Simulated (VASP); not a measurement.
# Hf2Pd (Fm-3m) in VASP: single point with PBE

Aim: the single point of Hf2Pd with PBE.

Program: VASP 6.6.1. These are calculated values, not measurements. Logs are shortened: lines on timing, memory, paths and dates and some standing lists are left out, and cuts for length are marked.

**1. The cell of the first run**

The structure is cubic, space group Fm-3m (No. 225). Conventional cell: a = 5.935 Å, b = 5.935 Å, c = 5.935 Å, α = 90.00°, β = 90.00°, γ = 90.00°. Hf (site symmetry -43m) has 4 Pd at 2.57 Å and 6 Hf at 2.97 Å within 3.4 Å. Pd (site symmetry m-3m) has 8 Hf at 2.57 Å within 3.4 Å.

The cell was generated, and may not be a known phase.

**2. Single point, PBE**

The input, INCAR:

```
  ALGO = Normal
  EDIFF = 1E-6
  ENCUT = 500
  GGA = PE
  GGA_COMPAT = F
  ISIF = 2
  ISMEAR = 0
  LASPH = T
  LCHARG = F
  LREAL = F
  LWAVE = F
  NBANDS = 22
  NELM = 120
  PREC = Accurate
  SIGMA = 0.1
```

The input, KPOINTS:

```
k-points
0
Gamma
  6 6 6
```

The input, POSCAR:

```
Hf2Pd
1.0
    0.0000000000      2.9676531500      2.9676531500
    2.9676531500      0.0000000000      2.9676531500
    2.9676531500      2.9676531500      0.0000000000
Hf Pd
2 1
Direct
    0.2500000000      0.2500000000      0.2500000000
    0.7500000000      0.7500000000      0.7500000000
    0.0000000000      0.0000000000      0.0000000000
```

Potentials or basis: VASP PAW PBE potentials, release 64 (Hf_pv, Pd).

Launch:

```bash
$ cat potpaw_PBE.64/Hf_pv/POTCAR potpaw_PBE.64/Pd/POTCAR > POTCAR
$ mpirun -np 1 vasp_std > vasp.out
```

OUTCAR:

```text
EDIFF = 1E-6
   ENCUT = 500
   GGA = PE
   ISIF = 2
   ISMEAR = 0
   LASPH = T
   LREAL = F
   NELM = 120
   PREC = Accurate

 ion  position               nearest neighbor table
   1  0.250  0.250  0.250-   3 2.57   3 2.57   3 2.57   3 2.57   2 2.97   2 2.97   2 2.97   2 2.97
                             2 2.97   2 2.97
   2  0.750  0.750  0.750-   3 2.57   3 2.57   3 2.57   3 2.57   1 2.97   1 2.97   1 2.97   1 2.97
                             1 2.97   1 2.97
   3  0.000  0.000  0.000-   2 2.57   2 2.57   2 2.57   1 2.57   1 2.57   1 2.57   2 2.57   1 2.57

  LATTYP: Found a face centered cubic cell.
 ALAT       =     5.9353063000

  Lattice vectors:

 A1 = (   0.0000000000,   2.9676531500,   2.9676531500)
 A2 = (   2.9676531500,   0.0000000000,   2.9676531500)
 A3 = (   2.9676531500,   2.9676531500,   0.0000000000)

Analysis of symmetry for initial positions (statically):
=====================================================================
 Subroutine PRICEL returns:
 Original cell was already a primitive cell.

 Routine SETGRP: Setting up the symmetry group for a
 face centered cubic supercell.

 Subroutine GETGRP returns: Found 48 space group operations
 (whereof 48 operations were pure point group operations)
 out of a pool of 48 trial point group operations.

The static configuration has the point symmetry O_h .

Analysis of symmetry for dynamics (positions and initial velocities):
=====================================================================
 Subroutine PRICEL returns:
 Original cell was already a primitive cell.

 Routine SETGRP: Setting up the symmetry group for a
 face centered cubic supercell.

 Subroutine GETGRP returns: Found 48 space group operations
 (whereof 48 operations were pure point group operations)
 out of a pool of 48 trial point group operations.

The dynamic configuration has the point symmetry O_h .

 Subroutine INISYM returns: Found 48 space group operations
 (whereof 48 operations are pure point group operations),
 and found     1 'primitive' translations

----------------------------------------------------------------------------------------

                                     Primitive cell

  volume of cell :      52.2720

  direct lattice vectors                    reciprocal lattice vectors
     0.000000000  2.967653150  2.967653150    -0.168483301  0.168483301  0.168483301
     2.967653150  0.000000000  2.967653150     0.168483301 -0.168483301  0.168483301
     2.967653150  2.967653150  0.000000000     0.168483301  0.168483301 -0.168483301

  length of vectors
     4.196895333  4.196895333  4.196895333     0.291821638  0.291821638  0.291821638

  position of ions in fractional coordinates (direct lattice)
     0.250000000  0.250000000  0.250000000
     0.750000000  0.750000000  0.750000000
     0.000000000  0.000000000  0.000000000

  ion indices of the primitive-cell ions
   primitive index   ion index
                 1           1
                 2           2
                 3           3

----------------------------------------------------------------------------------------

 KPOINTS: k-points

Automatic generation of k-mesh.
 Grid dimensions read from file:
 generate k-points for:    6    6    6

 Generating k-lattice:

  Cartesian coordinates                     Fractional coordinates (reciprocal lattice)
    -0.028080550  0.028080550  0.028080550     0.166666667  0.000000000  0.000000000
     0.028080550 -0.028080550  0.028080550     0.000000000  0.166666667  0.000000000
     0.028080550  0.028080550 -0.028080550     0.000000000  0.000000000  0.166666667

  Length of vectors
     0.048636940  0.048636940  0.048636940

  Shift w.r.t. Gamma in fractional coordinates (k-lattice)
     0.000000000  0.000000000  0.000000000

 Subroutine IBZKPT returns following result:
 ===========================================

 Found     16 irreducible k-points:

 Following reciprocal coordinates:
            Coordinates               Weight
  0.000000  0.000000  0.000000      1.000000
  0.166667  0.000000  0.000000      8.000000
  0.333333  0.000000  0.000000      8.000000
  0.500000  0.000000  0.000000      4.000000
  0.166667  0.166667  0.000000      6.000000
  0.333333  0.166667  0.000000     24.000000
[... 8 lines left out ...]
 -0.333333  0.333333  0.166667     24.000000
 -0.333333  0.500000  0.166667     12.000000
   k-points           NKPTS =     16   k-points in BZ     NKDIM =     16   number of bands    NBANDS=     22
   number of dos      NEDOS =    301   number of ions     NIONS =      3
   total plane-waves  NPLWV =  32768
   dimension x,y,z NGX =    32 NGY =   32 NGZ =   32
   dimension x,y,z NGXF=    64 NGYF=   64 NGZF=   64
   ions per type =               2   1
   NGX,Y,Z   is equivalent  to a cutoff of  12.68, 12.68, 12.68 a.u.
   NGXF,Y,Z  is equivalent  to a cutoff of  25.35, 25.35, 25.35 a.u.
 SYSTEM =  unknown system
   PREC   = accura    normal or accurate (medium, high low for compatibility)
   ISTART =      0    job   : 0-new  1-cont  2-samecut
   ICHARG =      2    charge: 1-file 2-atom 10-const
   ISPIN  =      1    spin polarized calculation?
   LNONCOLLINEAR =      F non collinear calculations
   LSORBIT =      F    spin-orbit coupling
   LASPH  =      T    aspherical Exc in radial PAW
   ENCUT  =  500.0 eV  36.75 Ry    6.06 a.u.   7.65  7.65  7.65*2*pi/ulx,y,z
   NELM   =    120;   NELMIN=  2; NELMDL= -5     # of ELM steps
   EDIFF  = 0.1E-05   stopping-criterion for ELM
   LREAL  =      F    real-space projection
   EDIFFG = 0.1E-04   stopping-criterion for IOM
   NSW    =      0    number of steps for IOM
   IBRION =     -1    ionic relax: 0-MD 1-quasi-New 2-CG
   NFREE  =      0    steps in history (QN), initial steepest desc. (CG)
   ISIF   =      2    stress and relaxation
   ISYM   =      2    0-nonsym 1-usesym 2-fastsym
   POTIM  = 0.5000    time-step for ionic-motion
   TEBEG  =    0.0;   TEEND  =   0.0 temperature during run
   PSTRESS=    0.0 pullay stress
   NELECT =      30.0000    total number of electrons
   NUPDOWN=      -1.0000    fix difference up-down
   EMIN   =  10.00;   EMAX   =-10.00  energy-range for DOS
   EFERMI =   0.00;   METHOD = LEGACY
   ISMEAR =     0;   SIGMA  =   0.10  broadening in eV -4-tet -1-fermi 0-gaus
   EFERMI_NEDOS =   21; number of points for ismear=-14 and -15
   IALGO  =     38    algorithm
   IMIX   =      4    mixing-type and parameters
     AMIX     =   0.40;   BMIX     =  1.00
     AMIX_MAG =   1.60;   BMIX_MAG =  1.00
  volume/ion in A,a.u.               =      17.42       117.58
  Fermi-wavevector in a.u.,A,eV,Ry     =   1.360480  2.570934 25.183097  1.850905
  Thomas-Fermi vector in A             =   2.487138
   LORBIT       =      0    0 simple, 1 ext, 2 COOP (PROOUT), +10 PAW based schemes
   GGA     = PE    functional components
   LHFCALC =     F    Hartree Fock is set to
   AEXX    =    0.0000 exact exchange contribution
   IVDW    =     0    specifies the selected vdW correction
   LEPSILON=     F    determine dielectric tensor
   LRPA    =     F    only Hartree local field effects (RPA)
 non-spin polarized calculation
 Gauss-broadening in eV      SIGMA  =   0.10
  energy-cutoff  :      500.00
  volume of cell :       52.27
 maximum number of plane-waves:      1363
 NGX is ok and might be reduce to    32
   NGX = 15   NGY = 15   NGZ = 15

 number of electron      29.9999998 magnetization

 Free energy of the ion-electron system (eV)
  ---------------------------------------------------
  ext. energy  EPLUGINS =         0.00000000
  ---------------------------------------------------
  free energy    TOTEN  =       -23.56907545 eV

  energy without entropy =      -23.55011030  energy(sigma->0) =      -23.55959288

 E-fermi :   7.8081     XC(G=0): -12.2755

 val. band max:        7.7750581388   @ k =   0.5000   0.3333   0.0000
 cond. band min:       7.8491599816   @ k =   0.3333   0.1667   0.0000
 fundamental gap:      0.0741018427
 Fermi energy:         7.8080965283

 k-point     1 :       0.0000    0.0000    0.0000
  band No.  band energies     occupation
      1     -23.0366      2.00000
      2     -23.0366      2.00000
      3     -23.0366      2.00000
      4     -22.3790      2.00000
      5     -22.3790      2.00000
      6     -22.3790      2.00000
[... 14 lines left out ...]
     21      14.4695      0.00000
     22      15.9469      0.00000

 k-point     2 :       0.1667    0.0000    0.0000
  band No.  band energies     occupation
      1     -22.9952      2.00000
      2     -22.9952      2.00000
      3     -22.9931      2.00000
      4     -22.4450      2.00000
      5     -22.4264      2.00000
      6     -22.4264      2.00000
[... 14 lines left out ...]
     21      14.3609      0.00000
     22      14.3609      0.00000

 k-point     3 :       0.3333    0.0000    0.0000
  band No.  band energies     occupation
      1     -22.8863      2.00000
      2     -22.8811      2.00000
      3     -22.8811      2.00000
      4     -22.5948      2.00000
      5     -22.5524      2.00000
      6     -22.5524      2.00000
[... 14 lines left out ...]
     21      12.4082      0.00000
     22      12.4082      0.00000

 k-point     4 :       0.5000    0.0000    0.0000
  band No.  band energies     occupation
      1     -22.7645      2.00000
      2     -22.7370      2.00000
      3     -22.7363      2.00000
      4     -22.7363      2.00000
      5     -22.7031      2.00000
      6     -22.7031      2.00000
[... 14 lines left out ...]
     21      11.3920      0.00000
     22      11.3920      0.00000

 k-point     5 :       0.1667    0.1667    0.0000
  band No.  band energies     occupation
      1     -23.0510      2.00000
      2     -23.0510      2.00000
      3     -22.8463      2.00000
      4     -22.6065      2.00000
      5     -22.3656      2.00000
      6     -22.3656      2.00000
[... 217 lines left out ...]
 k-point    14 :       0.5000    0.3333    0.1667
  band No.  band energies     occupation
      1     -23.1117      2.00000
      2     -23.0061      2.00000
      3     -22.8942      2.00000
      4     -22.5460      2.00000
      5     -22.4679      2.00000
      6     -22.3199      2.00000
[... 14 lines left out ...]
     21      12.2023      0.00000
     22      13.4661      0.00000

 k-point    15 :      -0.3333    0.3333    0.1667
  band No.  band energies     occupation
      1     -23.1236      2.00000
      2     -23.0973      2.00000
      3     -22.7270      2.00000
      4     -22.7192      2.00000
      5     -22.3493      2.00000
      6     -22.3373      2.00000
[... 14 lines left out ...]
     21      12.0352      0.00000
     22      12.2377      0.00000

 k-point    16 :      -0.3333    0.5000    0.1667
  band No.  band energies     occupation
      1     -23.2082      2.00000
      2     -23.1281      2.00000
      3     -22.9098      2.00000
      4     -22.5268      2.00000
      5     -22.3060      2.00000
      6     -22.2596      2.00000
[... 14 lines left out ...]
     21      11.7520      0.00000
     22      11.9383      0.00000

------------------------ aborting loop because EDIFF is reached ----------------------------------------

  FORCE on cell =-STRESS in cart. coord.  units (eV):
  Direction    XX          YY          ZZ          XY          YZ          ZX
  --------------------------------------------------------------------------------------
  -------------------------------------------------------------------------------------
  Total       15.5300318     15.5300318     15.5300318      0.0000000      0.0000000      0.0000000
  in kB      476.0071877    476.0071877    476.0071877      0.0000000      0.0000000      0.0000000
  external PRESSURE =     476.0071877 kB  Pullay stress =       0.0000000 kB

 VOLUME and BASIS-vectors are now :
 -----------------------------------------------------------------------------
  energy-cutoff  :      500.00
  volume of cell :       52.27
      direct lattice vectors                 reciprocal lattice vectors
     0.000000000  2.967653150  2.967653150    -0.168483301  0.168483301  0.168483301
     2.967653150  0.000000000  2.967653150     0.168483301 -0.168483301  0.168483301
     2.967653150  2.967653150  0.000000000     0.168483301  0.168483301 -0.168483301

 POSITION                                       TOTAL-FORCE (eV/Angst)
 -----------------------------------------------------------------------------------
      1.48383      1.48383      1.48383        -0.000000     -0.000000     -0.000000
      4.45148      4.45148      4.45148         0.000000      0.000000      0.000000
      0.00000      0.00000      0.00000        -0.000000     -0.000000     -0.000000
 -----------------------------------------------------------------------------------
    total drift:                                0.000000     -0.000000      0.000000

  FREE ENERGIE OF THE ION-ELECTRON SYSTEM (eV)
  ---------------------------------------------------
  free  energy   TOTEN  =       -23.5690754512 eV

  energy  without entropy=      -23.5501103043  energy(sigma->0) =      -23.55959288
```

Wall time 16 s (1 thread of AMD EPYC 7R13 (Zen 3), shared host); peak memory 0.15 GiB.

What came out:

```yaml
Free_energy: -23.5691 eV
Pressure: 47.6 GPa
Band_gap_on_the_k_mesh: zero (bands 15 and 16 overlap by 0.87 eV)
```

Levels at points of the mesh, in eV from the Fermi level:
| k point | band 13 | band 14 | band 15 | band 16 | band 17 | band 18 |
| --- | --- | --- | --- | --- | --- | --- |
| (0.00, 0.00, 0.00) | -2.33 | -2.33 | -2.33 | 0.43 | 0.43 | 5.98 |
| (0.50, 0.00, 0.00) | -3.67 | -0.34 | -0.34 | 1.63 | 1.82 | 1.82 |
| (0.50, 0.50, 0.00) | -3.31 | -1.30 | 0.24 | 1.03 | 1.84 | 1.84 |

Caveat: the cell stands under pressure; spin-orbit coupling is left out, which moves the levels of the heavy elements.

The gap in the log of VASP goes by the Fermi energy; the results here count the filled bands.